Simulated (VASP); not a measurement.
Calculation: modified Becke-Johnson potential (mBJ) with spin-orbit coupling, VASP's PBE PAW potentials (set 64) (plane waves; VASP).

VASP input:

### POSCAR
```
GaIn3As4
1
    6.0794491142     0.0000000000     0.0000000000
    0.0000000000     6.0794491142     0.0000000000
    0.0000000000     0.0000000000     6.0794491142
Ga As In
1 4 3
Direct
  0.0000000000   0.0000000000   0.0000000000
  0.2401632044   0.2401632044   0.2401632044
  0.7598367956   0.7598367956   0.2401632044
  0.7598367956   0.2401632044   0.7598367956
  0.2401632044   0.7598367956   0.7598367956
  0.5000000000   0.5000000000   0.0000000000
  0.5000000000   0.0000000000   0.5000000000
  0.0000000000   0.5000000000   0.5000000000
```

INCAR:
```
LSORBIT = .True.
SIGMA = 0.05
EDIFF = 1E-6
MAGMOM = 0 0 0 0 0 0 0 0 0 0 0 0 0 0 0 0 0 0 0 0 0 0 0 0
LWAVE = .False.
LMAXMIX = 4
LMIXTAU = .True.
GGA_COMPAT = .False.
ISMEAR = 0
ALGO = Normal   ! blocked Davidson
METAGGA = MBJ
ENCUT = 400
LREAL = .False.
LCHARG = .False.
LASPH = .True.
SYSTEM = GaIn3As4
NELM = 200
ISIF = 0
PREC = Accurate
```

File KPOINTS:
```
Automatic mesh
0
Gamma
4 4 4
0 0 0
```

POTCAR, in this order: Ga_d As In_d (PBE.64 set). Program: vasp_ncl. Read from the step before: WAVECAR.

What VASP printed:

File OSZICAR:
```
       N       E                     dE             d eps       ncg     rms          rms(c)
DAV:   1     0.141008853515E+04    0.14101E+04   -0.47030E+00  2514   0.195E+01    0.239E+00
DAV:   2     0.140965278638E+04   -0.43575E+00   -0.52796E+00  1892   0.155E+01    0.597E+00
DAV:   3     0.140914996161E+04   -0.50282E+00   -0.21427E-01  2360   0.339E+00    0.736E+00
DAV:   4     0.141008051057E+04    0.93055E+00   -0.75773E-02  2374   0.298E+00    0.569E+00
DAV:   5     0.141174057391E+04    0.16601E+01   -0.94191E-02  2156   0.283E+00    0.270E+00
DAV:   6     0.141202575181E+04    0.28518E+00   -0.20051E-02  2034   0.740E-01    0.226E+00
DAV:   7     0.141234919997E+04    0.32345E+00   -0.83669E-03  2214   0.434E-01    0.158E+00
DAV:   8     0.141279156999E+04    0.44237E+00   -0.17291E-02  1966   0.647E-01    0.573E-01
DAV:   9     0.141277359757E+04   -0.17972E-01   -0.95350E-03  1964   0.545E-01    0.343E-01
DAV:  10     0.141284565981E+04    0.72062E-01   -0.72093E-03  2038   0.350E-01    0.101E-01
DAV:  11     0.141288820392E+04    0.42544E-01   -0.15739E-03  2136   0.178E-01    0.124E-01
DAV:  12     0.141286696103E+04   -0.21243E-01   -0.29899E-04  2222   0.863E-02    0.756E-02
DAV:  13     0.141286987568E+04    0.29146E-02   -0.66867E-05  2620   0.368E-02    0.126E-01
DAV:  14     0.141286838929E+04   -0.14864E-02   -0.57886E-06  1786   0.114E-02    0.134E-01
DAV:  15     0.141287573477E+04    0.73455E-02   -0.97419E-06  2036   0.254E-02    0.177E-01
DAV:  16     0.141285306648E+04   -0.22668E-01   -0.23119E-05  2312   0.508E-02    0.395E-02
DAV:  17     0.141283631805E+04   -0.16748E-01   -0.16716E-05  2240   0.271E-02    0.695E-02
DAV:  18     0.141283588143E+04   -0.43662E-03   -0.52822E-06  1634   0.116E-02    0.747E-02
DAV:  19     0.141284455040E+04    0.86690E-02   -0.57314E-06  2196   0.193E-02    0.188E-02
DAV:  20     0.141284794906E+04    0.33987E-02   -0.14941E-06  1560   0.698E-03    0.327E-03
DAV:  21     0.141284788148E+04   -0.67580E-04   -0.22648E-07  1126   0.339E-03    0.347E-03
DAV:  22     0.141284931591E+04    0.14344E-02   -0.36483E-07  1126   0.655E-03    0.293E-03
DAV:  23     0.141284927488E+04   -0.41037E-04   -0.15407E-07  1108   0.467E-03    0.115E-03
DAV:  24     0.141284908248E+04   -0.19240E-03   -0.54744E-08  1108   0.157E-03    0.162E-03
DAV:  25     0.141284880342E+04   -0.27905E-03   -0.20814E-08  1108   0.108E-03    0.190E-03
DAV:  26     0.141284899485E+04    0.19143E-03   -0.14803E-08  1108   0.900E-04    0.184E-03
DAV:  27     0.141284918442E+04    0.18957E-03   -0.12037E-08  1090   0.884E-04    0.125E-03
DAV:  28     0.141284924481E+04    0.60382E-04   -0.79047E-09  1084   0.599E-04    0.112E-03
DAV:  29     0.141284922814E+04   -0.16664E-04   -0.48376E-09  1072   0.490E-04    0.928E-04
DAV:  30     0.141284924278E+04    0.14640E-04   -0.36347E-09  1048   0.423E-04    0.798E-04
DAV:  31     0.141284928210E+04    0.39316E-04   -0.28315E-09  1036   0.368E-04    0.487E-04
DAV:  32     0.141284929941E+04    0.17308E-04   -0.22124E-09  1036   0.318E-04    0.298E-04
DAV:  33     0.141284935725E+04    0.57845E-04   -0.21252E-09  1036   0.350E-04    0.277E-04
DAV:  34     0.141284935848E+04    0.12319E-05   -0.12909E-09  1036   0.266E-04    0.159E-04
DAV:  35     0.141284936530E+04    0.68147E-05   -0.10167E-09  1036   0.223E-04    0.501E-05
DAV:  36     0.141284937622E+04    0.10921E-04   -0.84033E-10  1036   0.184E-04    0.398E-05
DAV:  37     0.141284937772E+04    0.14982E-05   -0.63582E-10  1036   0.170E-04    0.221E-05
DAV:  38     0.141284937809E+04    0.37651E-06   -0.51190E-10  1036   0.150E-04
   1 F= 0.14128494E+04 E0= 0.14128494E+04  d E =-.161270E-08  mag=     0.0000    -0.0000    -0.0000
```

OUTCAR:
```
------------------------ aborting loop because EDIFF is reached ----------------------------------------
  volume of cell :      224.69
      direct lattice vectors                 reciprocal lattice vectors
     6.079449114  0.000000000  0.000000000     0.164488588  0.000000000  0.000000000
     0.000000000  6.079449114  0.000000000     0.000000000  0.164488588  0.000000000
     0.000000000  0.000000000  6.079449114     0.000000000  0.000000000  0.164488588
 POSITION                                       TOTAL-FORCE (eV/Angst)
 -----------------------------------------------------------------------------------
      0.00000      0.00000      0.00000        -0.000000     -0.000000      0.000000
      1.46006      1.46006      1.46006         0.024429      0.024429      0.024429
      4.61939      4.61939      1.46006        -0.024429     -0.024429      0.024429
      4.61939      1.46006      4.61939        -0.024429      0.024429     -0.024429
      1.46006      4.61939      4.61939         0.024429     -0.024429     -0.024429
      3.03972      3.03972      0.00000        -0.000000     -0.000000      0.000000
      3.03972      0.00000      3.03972        -0.000000     -0.000000      0.000000
      0.00000      3.03972      3.03972        -0.000000     -0.000000      0.000000
 -----------------------------------------------------------------------------------
    total drift:                                0.000000      0.000000      0.000000
  FREE ENERGIE OF THE ION-ELECTRON SYSTEM (eV)
  ---------------------------------------------------
  free  energy   TOTEN  =      1412.8493780936 eV

  energy  without entropy=     1412.8493780952  energy(sigma->0) =     1412.84937809

     CMBJ =    1.0000

     CMBJA=   -0.0120

     CMBJB=    1.0230

     CMBJE=    0.5000

    CMBJ =    1.2279

 Ion:    1  E_soc:     -0.0104130

 Ion:    2  E_soc:     -0.0232038

 Ion:    3  E_soc:     -0.0232038

 Ion:    4  E_soc:     -0.0232038

 Ion:    5  E_soc:     -0.0232038

 Ion:    6  E_soc:     -0.0656798

 Ion:    7  E_soc:     -0.0656798

 Ion:    8  E_soc:     -0.0656798
```
(Selected blocks of OUTCAR.)

OUTCAR:
```
 val. band max:        3.8923075544   @ k =   0.0000   0.0000   0.0000

 cond. band min:       4.2604926671   @ k =   0.0000   0.0000   0.0000


 Fermi energy:         4.0786915012

 k-point     1 :       0.0000    0.0000    0.0000
  band No.  band energies     occupation
      1     -11.4588      1.00000
      2     -11.4588      1.00000
      3     -11.4588      1.00000
      4     -11.4588      1.00000
      5     -11.3955      1.00000
      6     -11.3955      1.00000
      7     -11.3875      1.00000
      8     -11.3875      1.00000
      9     -11.3874      1.00000
     10     -11.3874      1.00000
     11     -11.3445      1.00000
     12     -11.3445      1.00000
     13     -11.3405      1.00000
     14     -11.3405      1.00000
     15     -11.3405      1.00000
     16     -11.3405      1.00000
     17     -11.0208      1.00000
     18     -11.0208      1.00000
     19     -10.9652      1.00000
     20     -10.9652      1.00000
     21     -10.9652      1.00000
     22     -10.9652      1.00000
     23     -10.5779      1.00000
     24     -10.5779      1.00000
     25     -10.5779      1.00000
     26     -10.5779      1.00000
     27     -10.5634      1.00000
     28     -10.5634      1.00000
     29     -10.4768      1.00000
     30     -10.4768      1.00000
     31     -10.4690      1.00000
     32     -10.4690      1.00000
     33     -10.4690      1.00000
     34     -10.4690      1.00000
     35     -10.4572      1.00000
     36     -10.4572      1.00000
     37     -10.4540      1.00000
     38     -10.4540      1.00000
     39     -10.4540      1.00000
     40     -10.4540      1.00000
     41      -7.6088      1.00000
     42      -7.6088      1.00000
     43      -5.7972      1.00000
     44      -5.7972      1.00000
     45      -5.7948      1.00000
     46      -5.7948      1.00000
     47      -5.7948      1.00000
     48      -5.7948      1.00000
     49      -2.0992      1.00000
     50      -2.0992      1.00000
     51      -1.4038      1.00000
...
```

mBJ is a potential without an energy functional, so only the levels count.

The cell's shape comes from a PBE relaxation.
